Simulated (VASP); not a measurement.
```
CELL_PARAMETERS angstrom
      4.72306     0.00000     0.00000
      0.00000     4.72306     0.00000
      0.00000     0.00000     5.95145
ATOMIC_POSITIONS crystal
  Yb 0.50000 0.00000 0.23680
  Yb 0.00000 0.50000 0.76320
  Se 0.00000 0.00000 0.00000
  Se 0.50000 0.50000 0.00000
```

The base run (VASP): PBE GGA, plane waves, VASP's PBE PAW potentials (set 64). Settings: 400 eV cut-off, 4×4×4 Γ-centred mesh, Gaussian smearing of 0.050 eV, potentials Yb_2 Se.

The 4f electrons are frozen in the core of the lanthanide potential, so 4f levels, which can set the real gap, are missing. Ytterbium is held divalent here, with a full 4f shell and so no 4f moment.

One setting is varied; ΔE counts from the most expensive setting. The base run took about 10 core-seconds. Costs are core time on shared hosts, one run each; read them as rough ratios.

Pressures at a finite cut-off, here 400 eV, hold a Pulay part, which this task's highest cut-off puts under 0.2 GPa.

| setting | cost over the base run | electronic steps | ΔE (meV/atom) | pressure (GPa) |
|---|---|---|---|---|
| KGAMMA = .TRUE., KSPACING = 0.5, KPOINTS file removed | within a factor of 2 | 18 | 6.1 | 5.01 |
| KGAMMA = .TRUE., KSPACING = 0.6, KPOINTS file removed | within a factor of 2 | 17 | -2.4 | 5.01 |
| KGAMMA = .FALSE., KSPACING = 0.3, KPOINTS file removed | within a factor of 2 | 15 | 2.8 | 4.98 |
| base run | reference | 15 | 2.2 | 4.92 |
| KGAMMA = .TRUE., KSPACING = 0.25, KPOINTS file removed | within a factor of 2 | 15 | 0.7 | 4.97 |
| KGAMMA = .TRUE., KSPACING = 0.2, KPOINTS file removed | within a factor of 2 | 14 | 0.0 | 4.97 |

Left out are runs that failed, have no time on record or changed the cell.

The structure was generated: YbSe was put into the litharge type (P4/nmm), which need not be its known phase. The cell was not relaxed at this level.
